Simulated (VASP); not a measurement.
These are PBE GGA, VASP's PBE PAW potentials (set 64) (plane waves; VASP) values and carry that method's errors.

A VASP calculation is set up with these files.

### INCAR
```
SYSTEM = Li2S
PREC = Accurate
ENCUT = 520
EDIFF = 1E-2
NELM = 100
ALGO = Normal
LREAL = .FALSE.
LASPH = .TRUE.
ISMEAR = 0
SIGMA = 0.05
GGA = PE
LWAVE = .FALSE.
LCHARG = .FALSE.
ISIF = 2
```

File POSCAR:
```
Li2S
1.0
  0.0000000000   2.9172000000   2.9172000000
  2.9172000000   0.0000000000   2.9172000000
  2.9172000000   2.9172000000   0.0000000000
Li S
2 1
Cartesian
  1.4586000000   1.4586000000   1.4586000000
  4.3758000000   4.3758000000   4.3758000000
  0.0000000000   0.0000000000   0.0000000000
```

KPOINTS:
```
Automatic mesh
0
Gamma
6 6 6
0 0 0
```

POTCAR, in this order: Li_sv S (PBE.64 set). Program: vasp_std.

The run wrote:

### OSZICAR
```
       N       E                     dE             d eps       ncg     rms          rms(c)
DAV:   1     0.397988101855E+02    0.39799E+02   -0.56922E+03   320   0.118E+03
DAV:   2    -0.657958676552E+01   -0.46378E+02   -0.44075E+02   424   0.188E+02
DAV:   3    -0.119204935990E+02   -0.53409E+01   -0.53233E+01   536   0.555E+01
DAV:   4    -0.122802796020E+02   -0.35979E+00   -0.35931E+00   492   0.134E+01
DAV:   5    -0.122859352537E+02   -0.56557E-02   -0.56553E-02   496   0.171E+00    0.373E+00
DAV:   6    -0.119716768857E+02    0.31426E+00   -0.72683E-01   340   0.380E+00    0.282E+00
DAV:   7    -0.119587540107E+02    0.12923E-01   -0.19024E-01   444   0.217E+00    0.172E+00
DAV:   8    -0.119710336545E+02   -0.12280E-01   -0.36256E-02   408   0.133E+00    0.560E-01
DAV:   9    -0.119702709135E+02    0.76274E-03   -0.21600E-03   180   0.301E-01
   1 F= -.11970271E+02 E0= -.11970271E+02  d E =-.877394E-15
```

### OUTCAR
```
------------------------ aborting loop because EDIFF is reached ----------------------------------------
  FORCE on cell =-STRESS in cart. coord.  units (eV):
  Direction    XX          YY          ZZ          XY          YZ          ZX
  --------------------------------------------------------------------------------------
  Total       -0.5999280     -0.5999280     -0.5999280      0.0000000      0.0000000      0.0000000
  in kB      -19.3589191    -19.3589191    -19.3589191      0.0000000      0.0000000      0.0000000
  external PRESSURE =     -19.3589191 kB  Pullay stress =       0.0000000 kB
  volume of cell :       49.65
      direct lattice vectors                 reciprocal lattice vectors
     0.000000000  2.917200000  2.917200000    -0.171397230  0.171397230  0.171397230
     2.917200000  0.000000000  2.917200000     0.171397230 -0.171397230  0.171397230
     2.917200000  2.917200000  0.000000000     0.171397230  0.171397230 -0.171397230
 POSITION                                       TOTAL-FORCE (eV/Angst)
 -----------------------------------------------------------------------------------
      1.45860      1.45860      1.45860         0.000000      0.000000      0.000000
      4.37580      4.37580      4.37580        -0.000000     -0.000000     -0.000000
      0.00000      0.00000      0.00000         0.000000      0.000000      0.000000
 -----------------------------------------------------------------------------------
    total drift:                                0.000000     -0.000000      0.000000
  FREE ENERGIE OF THE ION-ELECTRON SYSTEM (eV)
  ---------------------------------------------------
  free  energy   TOTEN  =       -11.9702709135 eV

  energy  without entropy=      -11.9702709135  energy(sigma->0) =      -11.97027091
```
(Selected blocks of OUTCAR.)

OUTCAR:
```
 val. band max:        1.0313017134   @ k =   0.0000   0.0000   0.0000

 cond. band min:       4.4332748692   @ k =   0.5000   0.5000   0.0000


 Fermi energy:         1.2902617019

 k-point     1 :       0.0000    0.0000    0.0000
  band No.  band energies     occupation
      1     -43.3098      2.00000
      2     -43.2774      2.00000
      3      -9.8148      2.00000
      4       1.0313      2.00000
      5       1.0313      2.00000
      6       1.0313      2.00000
      7       4.9321      0.00000
      8       7.2254      0.00000
      9       7.2256      0.00000
     10       7.2256      0.00000

 k-point     2 :       0.1667    0.0000    0.0000
  band No.  band energies     occupation
      1     -43.3074      2.00000
      2     -43.2794      2.00000
      3      -9.7284      2.00000
      4       0.1498      2.00000
      5       0.9005      2.00000
      6       0.9005      2.00000
      7       5.6036      0.00000
      8       7.5730      0.00000
      9       7.5733      0.00000
     10       7.7227      0.00000

 k-point     3 :       0.3333    0.0000    0.0000
  band No.  band energies     occupation
      1     -43.3013      2.00000
      2     -43.2851      2.00000
      3      -9.5404      2.00000
      4      -1.1043      2.00000
      5       0.6737      2.00000
      6       0.6737      2.00000
      7       6.4503      0.00000
      8       7.7269      0.00000
      9       7.7272      0.00000
     10       8.6521      0.00000

 k-point     4 :       0.5000    0.0000    0.0000
  band No.  band energies     occupation
      1     -43.2931      2.00000
      2     -43.2930      2.00000
      3      -9.4373      2.00000
      4      -1.6200      2.00000
      5       0.5738      2.00000
      6       0.5738      2.00000
      7       6.8160      0.00000
      8       7.5648      0.00000
      9       7.5650      0.00000
     10       9.0475      0.00000

 k-point     5 :       0.1667    0.1667    0.0000
...
```

The compound is Li2S in the antifluorite structure. The cell was not relaxed at this level. The run is one of a series of settings (EDIFF = 1E-2 against the base run), some of them coarse on purpose.
